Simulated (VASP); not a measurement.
Calculation: LDA (Ceperley-Alder, Perdew-Zunger), VASP's LDA PAW potentials (set 64) (plane waves; VASP).

A VASP calculation is set up with these files.

KPOINTS:
```
Automatic mesh
0
Gamma
6 9 9
0 0 0
```

### INCAR
```
! general
SYSTEM              = C
PREC                = Accurate
ENCUT               = 620
LREAL               = F
LASPH               = T

! electronic loop
EDIFF               = 1E-6
NELM                = 100
ALGO                = Normal

! smearing
ISMEAR              = 0
SIGMA               = 0.05

! ions
IBRION              = 2
NSW                 = 30
ISIF                = 3
EDIFFG              = -0.01

! output
LWAVE               = F
LCHARG              = F

! other
LATTICE_CONSTRAINTS = .FALSE. .FALSE. .TRUE.
```

POSCAR:
```
C
1
    3.6415543364     0.0000000000     0.0000000000
    0.0000000000     2.5754594297     0.0000000000
    0.0000000000     0.0000000000     2.4404353431
C
4
Direct
  0.0000000000   0.0000000000   0.0000000000
  0.2500000000   0.0000000000   0.5000000000
  0.5000000000   0.5000000000   0.5000000000
  0.7500000000   0.5000000000   0.0000000000
```

POTCAR, in this order: C (LDA.64 set). Program: vasp_std.

The run wrote:

OUTCAR:
```
 ion  position               nearest neighbor table
   1  0.000  0.000  0.000-   2 1.52   2 1.52   4 1.58   4 1.58
   2  0.250  0.000  0.500-   1 1.52   1 1.52   3 1.58   3 1.58
   3  0.500  0.500  0.500-   4 1.52   4 1.52   2 1.58   2 1.58
   4  0.750  0.500  0.000-   3 1.52   3 1.52   1 1.58   1 1.58
  LATTYP: Found a simple orthorhombic cell.
 ALAT       =     2.4404353431
 B/A-ratio  =     1.0553278689
 C/A-ratio  =     1.4921740691
 Subroutine PRICEL returns following result:
  LATTYP: Found a body centered orthorhombic cell.
 ALAT       =     2.4404353431
 B/A-ratio  =     1.0553278689
 C/A-ratio  =     1.4921740691
 Subroutine GETGRP returns: Found  8 space group operations
The static configuration has the point symmetry C_2v.
 The point group associated with its full space group is D_2h.
The dynamic configuration has the point symmetry C_2v.
 Subroutine INISYM returns: Found  8 space group operations
 Subroutine IBZKPT returns following result:
 Found    100 irreducible k-points:

 Following reciprocal coordinates:
            Coordinates               Weight
  0.000000  0.000000  0.000000      1.000000
  0.166667  0.000000  0.000000      2.000000
  0.333333  0.000000  0.000000      2.000000
  0.500000  0.000000  0.000000      1.000000
  0.000000  0.111111  0.000000      2.000000
  0.166667  0.111111  0.000000      4.000000
  0.333333  0.111111  0.000000      4.000000
  0.500000  0.111111  0.000000      2.000000
  0.000000  0.222222  0.000000      2.000000
  0.166667  0.222222  0.000000      4.000000
  0.333333  0.222222  0.000000      4.000000
  0.500000  0.222222  0.000000      2.000000
  0.000000  0.333333  0.000000      2.000000
  0.166667  0.333333  0.000000      4.000000
  0.333333  0.333333  0.000000      4.000000
  0.500000  0.333333  0.000000      2.000000
...
```

**OSZICAR**
```
       N       E                     dE             d eps       ncg     rms          rms(c)
DAV:   1     0.352257062749E+02    0.35226E+02   -0.98874E+03  2400   0.152E+03
DAV:   2    -0.392857817788E+02   -0.74511E+02   -0.67985E+02  3572   0.228E+02
DAV:   3    -0.418750929476E+02   -0.25893E+01   -0.25678E+01  3128   0.405E+01
DAV:   4    -0.418992884648E+02   -0.24196E-01   -0.24168E-01  2920   0.448E+00
DAV:   5    -0.418997203681E+02   -0.43190E-03   -0.43177E-03  3008   0.548E-01    0.794E+00
DAV:   6    -0.407296649049E+02    0.11701E+01   -0.82635E-01  2668   0.714E+00    0.460E+00
DAV:   7    -0.403214891595E+02    0.40818E+00   -0.93759E-01  2772   0.770E+00    0.986E-01
DAV:   8    -0.403206801874E+02    0.80897E-03   -0.17615E-02  2996   0.118E+00    0.500E-02
DAV:   9    -0.403206610143E+02    0.19173E-04   -0.25257E-04  2840   0.145E-01    0.277E-02
DAV:  10    -0.403206650652E+02   -0.40509E-05   -0.82999E-06  3000   0.259E-02    0.420E-03
DAV:  11    -0.403206647721E+02    0.29316E-06   -0.98706E-07  2032   0.845E-03
   1 F= -.40320665E+02 E0= -.40320665E+02  d E =-.403207E+02
       N       E                     dE             d eps       ncg     rms          rms(c)
DAV:   1    -0.403744945672E+02   -0.53830E-01   -0.51803E+00  2756   0.218E+01    0.142E+00
DAV:   2    -0.403371100584E+02    0.37385E-01   -0.15564E-01  2932   0.368E+00    0.901E-01
DAV:   3    -0.403142628850E+02    0.22847E-01   -0.45970E-02  2860   0.209E+00    0.839E-02
DAV:   4    -0.403144513048E+02   -0.18842E-03   -0.33864E-03  2852   0.511E-01    0.710E-02
DAV:   5    -0.403143958304E+02    0.55474E-04   -0.93319E-05  2932   0.918E-02    0.550E-03
DAV:   6    -0.403143962264E+02   -0.39598E-06   -0.53221E-06  2848   0.205E-02
   2 F= -.40314396E+02 E0= -.40314396E+02  d E =0.626855E-02
       N       E                     dE             d eps       ncg     rms          rms(c)
DAV:   1    -0.403706184340E+02   -0.56223E-01   -0.14587E+00  2816   0.118E+01    0.762E-01
DAV:   2    -0.403601964416E+02    0.10422E-01   -0.40631E-02  2884   0.191E+00    0.472E-01
DAV:   3    -0.403540672849E+02    0.61292E-02   -0.12218E-02  2908   0.108E+00    0.441E-02
DAV:   4    -0.403541167849E+02   -0.49500E-04   -0.88918E-04  2828   0.263E-01    0.380E-02
DAV:   5    -0.403541017844E+02    0.15000E-04   -0.27463E-05  2860   0.501E-02    0.547E-03
DAV:   6    -0.403541017077E+02    0.76716E-07   -0.17164E-06  2404   0.124E-02
   3 F= -.40354102E+02 E0= -.40354102E+02  d E =-.334369E-01
       N       E                     dE             d eps       ncg     rms          rms(c)
DAV:   1    -0.403541091839E+02   -0.73995E-05   -0.46713E-04  2812   0.211E-01    0.137E-02
DAV:   2    -0.403541056636E+02    0.35204E-05   -0.13015E-05  2908   0.345E-02    0.857E-03
DAV:   3    -0.403541036152E+02    0.20483E-05   -0.41056E-06  2848   0.198E-02    0.811E-04
DAV:   4    -0.403541036301E+02   -0.14900E-07   -0.28531E-07  1436   0.484E-03
   4 F= -.40354104E+02 E0= -.40354104E+02  d E =-.334389E-01
       N       E                     dE             d eps       ncg     rms          rms(c)
DAV:   1    -0.403528280469E+02    0.12756E-02   -0.23853E-01  2600   0.466E+00    0.712E-02
DAV:   2    -0.403530321336E+02   -0.20409E-03   -0.26188E-03  3028   0.461E-01    0.482E-02
DAV:   3    -0.403529974838E+02    0.34650E-04   -0.96522E-05  2800   0.964E-02    0.713E-03
DAV:   4    -0.403529970246E+02    0.45920E-06   -0.73963E-06  2840   0.262E-02
   5 F= -.40352997E+02 E0= -.40352997E+02  d E =0.110661E-02
       N       E                     dE             d eps       ncg     rms          rms(c)
DAV:   1    -0.403544974185E+02   -0.14999E-02   -0.10008E-01  2592   0.302E+00    0.469E-02
DAV:   2    -0.403545814124E+02   -0.83994E-04   -0.10929E-03  3020   0.297E-01    0.311E-02
DAV:   3    -0.403545668624E+02    0.14550E-04   -0.38905E-05  2800   0.615E-02    0.427E-03
DAV:   4    -0.403545667683E+02    0.94135E-07   -0.29989E-06  2692   0.165E-02
   6 F= -.40354567E+02 E0= -.40354567E+02  d E =-.463138E-03
```

File OUTCAR:
```
------------------------ aborting loop because EDIFF is reached ----------------------------------------
  FORCE on cell =-STRESS in cart. coord.  units (eV):
  Direction    XX          YY          ZZ          XY          YZ          ZX
  --------------------------------------------------------------------------------------
  Total       -4.9538333     -5.2694135      0.0230167      0.0000000      0.0000000      0.0000000
  in kB     -340.0371410   -361.6989507      1.5798919      0.0000000      0.0000000      0.0000000
  external PRESSURE =    -233.3853999 kB  Pullay stress =       0.0000000 kB
  volume of cell :       23.34
      direct lattice vectors                 reciprocal lattice vectors
     3.641554336  0.000000000  0.000000000     0.274608013  0.000000000  0.000000000
     0.000000000  2.575459430  0.000000000     0.000000000  0.388280238  0.000000000
     0.000000000  0.000000000  2.488766253     0.000000000  0.000000000  0.401805513
 POSITION                                       TOTAL-FORCE (eV/Angst)
 -----------------------------------------------------------------------------------
      3.64102      0.00000      0.00000        -0.001631     -0.000000      0.000000
      0.91092      0.00000      1.24438         0.001631     -0.000000     -0.000000
      1.82024      1.28773      1.24438        -0.001631      0.000000      0.000000
      2.73170      1.28773      0.00000         0.001631      0.000000     -0.000000
 -----------------------------------------------------------------------------------
    total drift:                                0.000000     -0.000000     -0.000000
  FREE ENERGIE OF THE ION-ELECTRON SYSTEM (eV)
  ---------------------------------------------------
  free  energy   TOTEN  =       -40.3545667683 eV

  energy  without entropy=      -40.3545667683  energy(sigma->0) =      -40.35456677

 reached required accuracy - stopping structural energy minimisation
```
(Selected blocks of OUTCAR.)

File CONTCAR:
```
C
   1.00000000000000
     3.6415543364000000    0.0000000000000000    0.0000000000000000
     0.0000000000000000    2.5754594297000000    0.0000000000000000
     0.0000000000000000    0.0000000000000000    2.4887662528289161
  C
     4
Direct
     0.9998534016853022    0.0000000000000000    0.0000000000000000
     0.2501465983146977    0.0000000000000000    0.5000000000000000
     0.4998534016853023    0.5000000000000000    0.5000000000000000
     0.7501465983146978    0.5000000000000000    0.0000000000000000
```

File OUTCAR:
```
 val. band max:        9.4327808790   @ k =   0.0000   0.0000   0.0000

 cond. band min:      13.2457246803   @ k =   0.0000   0.3333   0.3333


 Fermi energy:         9.7330839023

 k-point     1 :       0.0000    0.0000    0.0000
  band No.  band energies     occupation
      1     -11.6361      2.00000
      2      -3.4628      2.00000
      3      -3.0937      2.00000
      4       3.0100      2.00000
      5       3.7073      2.00000
      6       9.1204      2.00000
      7       9.3680      2.00000
      8       9.4328      2.00000
      9      13.5493      0.00000
     10      14.2163      0.00000
     11      14.8437      0.00000
     12      14.9027      0.00000

 k-point     2 :       0.1667    0.0000    0.0000
  band No.  band energies     occupation
      1     -11.3907      2.00000
      2      -5.7111      2.00000
      3      -0.6086      2.00000
      4       3.2540      2.00000
      5       3.9402      2.00000
      6       8.3865      2.00000
      7       8.5195      2.00000
      8       8.6469      2.00000
      9      13.4693      0.00000
     10      14.6859      0.00000
     11      15.4295      0.00000
     12      15.5418      0.00000

 k-point     3 :       0.3333    0.0000    0.0000
  band No.  band energies     occupation
      1     -10.6581      2.00000
      2      -7.7867      2.00000
      3       2.1207      2.00000
      4       3.9769      2.00000
      5       4.6275      2.00000
      6       6.6894      2.00000
      7       6.9315      2.00000
      8       7.1537      2.00000
      9      13.5281      0.00000
     10      14.2867      0.00000
     11      17.1454      0.00000
     12      17.7968      0.00000

 k-point     4 :       0.5000    0.0000    0.0000
  band No.  band energies     occupation
      1      -9.4495      2.00000
      2      -9.4495      2.00000
      3       4.7104      2.00000
      4       4.7104      2.00000
      5       5.1470      2.00000
      6       5.1470      2.00000
...
```

The compound is C in the diamond structure. This cell is a film held at an in-plane strain of +3 % and +3 %. Symmetry was kept, so distortions that lower it aren't found.
